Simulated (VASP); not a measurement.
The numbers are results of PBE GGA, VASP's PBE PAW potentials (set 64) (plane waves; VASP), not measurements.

Input for VASP

KPOINTS:
```
Automatic mesh
0
Gamma
5 5 3
0 0 0
```

### INCAR
```
! general
SYSTEM =PbI2
PREC   =Accurate
ENCUT  =400   ! plane-wave cut-off (eV)
LREAL  =.False.   ! projection in real space or not
LASPH  =.True.   ! aspherical one-centre terms

! electronic loop
EDIFF  =1E-8
NELM   =100   ! most electronic steps
ALGO   =Normal
LMAXMIX=4   ! l cut-off of mixed one-centre charges

! smearing
ISMEAR =0   ! Gaussian
SIGMA  =0.05   ! width (eV)

! functional
GGA    =PE

! ions
IBRION =1
NSW    =30
ISIF   =2   ! forces and stress, cell fixed
EDIFFG =-0.001

! output
LWAVE  =.False.
LCHARG =.False.
```

POSCAR:
```
PbI2
1
    2.3392206348    -4.0516491602     0.0000000000
    2.3392206348     4.0516491602     0.0000000000
    0.0000000000     0.0000000000     7.6708364372
Pb I
1 2
Direct
  0.0000000000   0.0000000000   0.0000000000
  0.3333330000   0.6666670000   0.2424428364
  0.6666670000   0.3333330000   0.7575571636
```

POTCAR, in this order: Pb_d I (PBE.64 set). Program: vasp_std.

The run wrote:

File OSZICAR:
```
       N       E                     dE             d eps       ncg     rms          rms(c)
DAV:   1     0.215580351815E+03    0.21558E+03   -0.10133E+04   440   0.109E+03
DAV:   2     0.869720423144E+01   -0.20688E+03   -0.20270E+03   568   0.300E+02
DAV:   3    -0.825213555823E+01   -0.16949E+02   -0.16858E+02   494   0.938E+01
DAV:   4    -0.884139158722E+01   -0.58926E+00   -0.58848E+00   606   0.248E+01
DAV:   5    -0.885108814629E+01   -0.96966E-02   -0.96955E-02   516   0.227E+00    0.314E+00
DAV:   6    -0.862367823109E+01    0.22741E+00   -0.57141E-01   528   0.519E+00    0.214E+00
DAV:   7    -0.861603243020E+01    0.76458E-02   -0.21704E-01   506   0.238E+00    0.110E+00
DAV:   8    -0.861926088527E+01   -0.32285E-02   -0.27365E-02   440   0.157E+00    0.236E-01
DAV:   9    -0.861919062434E+01    0.70261E-04   -0.46755E-03   474   0.551E-01    0.994E-02
DAV:  10    -0.861933137022E+01   -0.14075E-03   -0.57030E-04   462   0.194E-01    0.329E-02
DAV:  11    -0.861935726270E+01   -0.25892E-04   -0.68985E-05   474   0.503E-02    0.140E-02
DAV:  12    -0.861935829468E+01   -0.10320E-05   -0.13644E-05   516   0.217E-02    0.518E-03
DAV:  13    -0.861935847226E+01   -0.17758E-06   -0.12353E-06   466   0.616E-03    0.357E-03
DAV:  14    -0.861935845540E+01    0.16863E-07   -0.35213E-07   458   0.370E-03    0.990E-04
DAV:  15    -0.861935853963E+01   -0.84232E-07   -0.65400E-08   482   0.139E-03    0.300E-04
DAV:  16    -0.861935852670E+01    0.12929E-07   -0.28620E-09   268   0.452E-04    0.163E-04
DAV:  17    -0.861935854914E+01   -0.22445E-07   -0.73394E-10   230   0.231E-04    0.454E-05
DAV:  18    -0.861935854672E+01    0.24193E-08   -0.14085E-10   222   0.129E-04
   1 F= -.86193585E+01 E0= -.86193585E+01  d E =-.861936E+01
       N       E                     dE             d eps       ncg     rms          rms(c)
DAV:   1    -0.861937122282E+01   -0.12674E-04   -0.61197E-04   440   0.990E-02    0.878E-03
DAV:   2    -0.861937343285E+01   -0.22100E-05   -0.24417E-05   446   0.265E-02    0.269E-03
DAV:   3    -0.861937343158E+01    0.12787E-08   -0.55641E-07   522   0.557E-03    0.219E-03
DAV:   4    -0.861937348682E+01   -0.55245E-07   -0.63554E-08   464   0.139E-03    0.104E-03
DAV:   5    -0.861937355288E+01   -0.66061E-07   -0.17506E-08   290   0.740E-04    0.199E-04
DAV:   6    -0.861937357567E+01   -0.22792E-07   -0.30339E-09   226   0.453E-04    0.174E-04
DAV:   7    -0.861937357548E+01    0.19372E-09   -0.64453E-10   224   0.273E-04
   2 F= -.86193736E+01 E0= -.86193736E+01  d E =-.150288E-04
       N       E                     dE             d eps       ncg     rms          rms(c)
DAV:   1    -0.861934906289E+01    0.24513E-04   -0.17536E-02   436   0.530E-01    0.471E-02
DAV:   2    -0.861941133938E+01   -0.62276E-04   -0.69899E-04   444   0.142E-01    0.143E-02
DAV:   3    -0.861941083412E+01    0.50525E-06   -0.15934E-05   520   0.298E-02    0.117E-02
DAV:   4    -0.861941071046E+01    0.12366E-06   -0.18295E-06   476   0.749E-03    0.554E-03
DAV:   5    -0.861941104127E+01   -0.33081E-06   -0.55040E-07   478   0.395E-03    0.110E-03
DAV:   6    -0.861941115856E+01   -0.11729E-06   -0.57937E-08   450   0.145E-03    0.113E-03
DAV:   7    -0.861941116574E+01   -0.71764E-08   -0.30080E-09   228   0.392E-04
   3 F= -.86194112E+01 E0= -.86194112E+01  d E =-.375903E-04
```

File OUTCAR:
```
------------------------ aborting loop because EDIFF is reached ----------------------------------------
  FORCE on cell =-STRESS in cart. coord.  units (eV):
  Direction    XX          YY          ZZ          XY          YZ          ZX
  --------------------------------------------------------------------------------------
  Total       -0.0117012     -0.0117012      0.0228806     -0.0000000      0.0000000     -0.0000000
  in kB       -0.1289330     -0.1289331      0.2521173     -0.0000000      0.0000000     -0.0000000
  external PRESSURE =      -0.0019163 kB  Pullay stress =       0.0000000 kB
  volume of cell :      145.40
      direct lattice vectors                 reciprocal lattice vectors
     2.339220635 -4.051649160  0.000000000     0.213746404 -0.123406539  0.000000000
     2.339220635  4.051649160  0.000000000     0.213746404  0.123406539  0.000000000
     0.000000000  0.000000000  7.670836437     0.000000000  0.000000000  0.130363880
  FREE ENERGIE OF THE ION-ELECTRON SYSTEM (eV)
  ---------------------------------------------------
  free  energy   TOTEN  =        -8.6194111657 eV

  energy  without entropy=       -8.6194111657  energy(sigma->0) =       -8.61941117

 reached required accuracy - stopping structural energy minimisation
```
(Selected blocks of OUTCAR.)

File CONTCAR:
```
PbI2
   1.00000000000000
     2.3392206348000002   -4.0516491602000002    0.0000000000000000
     2.3392206348000002    4.0516491602000002    0.0000000000000000
     0.0000000000000000    0.0000000000000000    7.6708364372000002
  Pb              I
     1     2
Direct
    -0.0000000000000000   -0.0000000000000000    0.0000000000000000
     0.3333330000000032    0.6666669999999968    0.2419283776255467
     0.6666669999999968    0.3333330000000032    0.7580716223744536
```

Without a dispersion term in the relaxation, distances and binding between the weakly bound layers, chains or molecules are unreliable, and so is what depends on them.

The compound is PbI2 in the 1T layered structure. This run relaxes the ions in a fixed cell. Symmetry was kept, so distortions that lower it aren't found. The start is the result of an earlier pass.
